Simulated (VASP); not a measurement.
Output of a VASP run:

OSZICAR:
```
...
   4 F= -.95677762E+02 E0= -.95677463E+02  d E =-.325215E-02  mag=    23.0649
       N       E                     dE             d eps       ncg     rms          rms(c)
DAV:   1    -0.956736445629E+02    0.41093E-02   -0.15919E+00  8456   0.395E+00    0.660E-01
DAV:   2    -0.957021463547E+02   -0.28502E-01   -0.57570E-02 11672   0.389E+00    0.253E+00
DAV:   3    -0.956806727223E+02    0.21474E-01   -0.50835E-02  9712   0.437E+00    0.860E-01
DAV:   4    -0.956931670740E+02   -0.12494E-01   -0.56795E-02 11472   0.298E+00    0.154E+00
DAV:   5    -0.956788419583E+02    0.14325E-01   -0.38407E-02 10896   0.251E+00    0.149E-01
DAV:   6    -0.956790340527E+02   -0.19209E-03   -0.18517E-03 11168   0.440E-01    0.162E-01
DAV:   7    -0.956788487418E+02    0.18531E-03   -0.49362E-04  9128   0.295E-01    0.792E-02
DAV:   8    -0.956787870771E+02    0.61665E-04   -0.16396E-04 12280   0.171E-01    0.883E-02
DAV:   9    -0.956787879602E+02   -0.88300E-06   -0.17943E-04  9440   0.271E-01    0.942E-02
DAV:  10    -0.956787737933E+02    0.14167E-04   -0.56370E-05  8120   0.147E-01    0.247E-02
DAV:  11    -0.956788071773E+02   -0.33384E-04   -0.21116E-05  5216   0.880E-02    0.464E-02
DAV:  12    -0.956788323921E+02   -0.25215E-04   -0.13956E-05  5192   0.695E-02    0.762E-03
DAV:  13    -0.956788993779E+02   -0.66986E-04   -0.35192E-06  5352   0.180E-02    0.623E-03
DAV:  14    -0.956789259183E+02   -0.26540E-04   -0.17469E-06  5008   0.182E-02    0.802E-03
DAV:  15    -0.956789899008E+02   -0.63983E-04   -0.16797E-06  5160   0.151E-02    0.484E-03
DAV:  16    -0.956790257344E+02   -0.35834E-04   -0.65643E-07  5048   0.480E-03    0.358E-03
DAV:  17    -0.956790761685E+02   -0.50434E-04   -0.48454E-07  5032   0.409E-03    0.258E-03
DAV:  18    -0.956791485862E+02   -0.72418E-04   -0.50499E-07  5216   0.260E-03    0.215E-03
DAV:  19    -0.956792262598E+02   -0.77674E-04   -0.54162E-07  5272   0.220E-03    0.196E-03
DAV:  20    -0.956793344401E+02   -0.10818E-03   -0.13837E-06  5568   0.286E-03    0.148E-03
DAV:  21    -0.956793801265E+02   -0.45686E-04   -0.42229E-07  5272   0.194E-03    0.120E-03
DAV:  22    -0.956794253697E+02   -0.45243E-04   -0.62382E-07  5416   0.226E-03    0.106E-03
DAV:  23    -0.956794391976E+02   -0.13828E-04   -0.20145E-07  5192   0.172E-03    0.775E-04
DAV:  24    -0.956794444713E+02   -0.52737E-05   -0.10078E-07  5064   0.117E-03
   5 F= -.95679444E+02 E0= -.95678983E+02  d E =-.493415E-02  mag=    23.0581
       N       E                     dE             d eps       ncg     rms          rms(c)
DAV:   1    -0.956790290839E+02    0.41011E-03   -0.27177E-01  8592   0.164E+00    0.259E-01
DAV:   2    -0.956828575324E+02   -0.38284E-02   -0.84178E-03 11840   0.137E+00    0.900E-01
DAV:   3    -0.956808538526E+02    0.20037E-02   -0.11225E-02  9760   0.176E+00    0.491E-01
DAV:   4    -0.956830155448E+02   -0.21617E-02   -0.15973E-02 10568   0.167E+00    0.714E-01
DAV:   5    -0.956799204519E+02    0.30951E-02   -0.71770E-03 10744   0.118E+00    0.631E-02
DAV:   6    -0.956799507289E+02   -0.30277E-04   -0.32687E-04 11512   0.187E-01    0.619E-02
DAV:   7    -0.956799084282E+02    0.42301E-04   -0.77319E-05  8824   0.115E-01    0.352E-02
DAV:   8    -0.956798902474E+02    0.18181E-04   -0.35929E-05  6928   0.109E-01    0.646E-02
DAV:   9    -0.956798548914E+02    0.35356E-04   -0.40922E-05  6624   0.124E-01    0.186E-02
DAV:  10    -0.956798347621E+02    0.20129E-04   -0.89357E-06  5024   0.325E-02    0.123E-02
DAV:  11    -0.956798371032E+02   -0.23412E-05   -0.68396E-06  4896   0.385E-02
   6 F= -.95679837E+02 E0= -.95679411E+02  d E =-.392632E-03  mag=    23.0573
```

### OUTCAR
```
------------------------ aborting loop because EDIFF is reached ----------------------------------------
  FORCE on cell =-STRESS in cart. coord.  units (eV):
  Direction    XX          YY          ZZ          XY          YZ          ZX
  --------------------------------------------------------------------------------------
  Total       -3.8714355     -3.1720798     -1.1718620      0.0000000      0.0000000      0.0000000
  in kB      -20.5924641    -16.8725370     -6.2332243      0.0000000      0.0000000      0.0000000
  external PRESSURE =     -14.5660752 kB  Pullay stress =       0.0000000 kB
  volume of cell :      301.21
      direct lattice vectors                 reciprocal lattice vectors
     2.492266328  0.000000000  0.000000000     0.401241227  0.000000000  0.000000000
     0.000000000  4.028294179  0.000000000     0.000000000  0.248244035  0.000000000
     0.000000000  0.000000000 30.002584207     0.000000000  0.000000000  0.033330462
 POSITION                                       TOTAL-FORCE (eV/Angst)
 -----------------------------------------------------------------------------------
      1.24613      2.01415      8.86085         0.000000      0.000000      0.019812
      0.00000      0.00000      8.23497         0.000000      0.000000      0.014268
      0.00000      2.01415     11.02941         0.000000      0.000000      0.005447
      1.24613      0.00000     10.31171         0.000000      0.000000      0.009124
      1.24613      2.01415     13.19790         0.000000      0.000000     -0.008117
      0.00000      0.00000     12.48035         0.000000      0.000000      0.025763
      0.00000      2.01415     15.36488         0.000000      0.000000     -0.005265
      1.24613      0.00000     14.63770         0.000000      0.000000      0.005265
      1.24613      2.01415     17.52224         0.000000      0.000000     -0.025763
      0.00000      0.00000     16.80468         0.000000      0.000000      0.008117
      0.00000      2.01415     19.69087         0.000000      0.000000     -0.009124
      1.24613      0.00000     18.97317         0.000000      0.000000     -0.005447
      1.24613      2.01415     21.76762         0.000000      0.000000     -0.014268
      0.00000      0.00000     21.14173         0.000000      0.000000     -0.019812
 -----------------------------------------------------------------------------------
    total drift:                                0.000000     -0.000000     -0.000000
  FREE ENERGIE OF THE ION-ELECTRON SYSTEM (eV)
  ---------------------------------------------------
  free  energy   TOTEN  =       -95.6798371032 eV

  energy  without entropy=      -95.6785597796  energy(sigma->0) =      -95.67941133

 total charge

# of ion       s       p       d       tot
------------------------------------------
    1        0.489   0.457   7.239   8.185
    2        0.488   0.382   7.237   8.106
    3        0.485   0.516   7.262   8.263
    4        0.493   0.529   7.268   8.289
    5        0.489   0.520   7.259   8.267
    6        0.488   0.520   7.260   8.269
    7        0.487   0.521   7.259   8.268
    8        0.487   0.521   7.259   8.268
    9        0.488   0.520   7.260   8.269
   10        0.489   0.520   7.259   8.267
   11        0.493   0.529   7.268   8.289
   12        0.485   0.516   7.262   8.263
   13        0.488   0.382   7.237   8.106
   14        0.489   0.457   7.239   8.185
--------------------------------------------------
tot          6.839   6.888 101.567 115.294

 magnetization (x)

# of ion       s       p       d       tot
------------------------------------------
    1       -0.014  -0.048   1.755   1.693
    2       -0.005  -0.035   1.841   1.802
    3       -0.014  -0.056   1.718   1.648
    4       -0.016  -0.054   1.713   1.643
    5       -0.015  -0.055   1.692   1.622
    6       -0.015  -0.054   1.680   1.611
    7       -0.016  -0.056   1.693   1.622
    8       -0.016  -0.056   1.693   1.622
    9       -0.015  -0.054   1.680   1.611
...
```
(Selected blocks of OUTCAR.)

POSCAR:
```
Co(100) slab
1
    2.4922663284     0.0000000000     0.0000000000
    0.0000000000     4.0282941794     0.0000000000
    0.0000000000     0.0000000000    30.0025842075
Co
14
Direct
  0.5000000000   0.5000000000   0.2961720000
  0.0000000000   0.0000000000   0.2721920000
  0.0000000000   0.5000000000   0.3681110000
  0.5000000000   0.0000000000   0.3441310000
  0.5000000000   0.5000000000   0.4400510000
  0.0000000000   0.0000000000   0.4160710000
  0.0000000000   0.5000000000   0.5119900000
  0.5000000000   0.0000000000   0.4880100000
  0.5000000000   0.5000000000   0.5839290000
  0.0000000000   0.0000000000   0.5599490000
  0.0000000000   0.5000000000   0.6558690000
  0.5000000000   0.0000000000   0.6318890000
  0.5000000000   0.5000000000   0.7278080000
  0.0000000000   0.0000000000   0.7038280000
```

**Question.** Reconstruct the remaining input files.

**Answer.** One answer among several that fit: the input of the run itself, PBE GGA, plane waves, VASP's PBE PAW potentials (set 64).

**KPOINTS**
```
Automatic
0
gamma
 11 7 1
0 0 0
```

INCAR:
```
SYSTEM = Co(100) slab
PREC = Normal; ENCUT = 400; LREAL = .FALSE.
LASPH = .TRUE.
EDIFF = 1E-5; NELM = 100; NELMIN = 4
ALGO = Normal; LMAXMIX = 4
ISMEAR = 1; SIGMA = 0.1
GGA = PE
ISPIN = 2; MAGMOM = 14*1.8
IBRION = 2; NSW = 50; ISIF = 2
EDIFFG = -0.03
LWAVE = .TRUE.; LCHARG = .FALSE.; LORBIT = 10
DIPOL = 0.5 0.5 0.5
LDIPOL = .TRUE.; IDIPOL = 3
```

POTCAR, in this order: Co (PBE.64 set). Program: vasp_std.

The cell is a thin slab with vacuum, built from Co (hcp): (100) face.
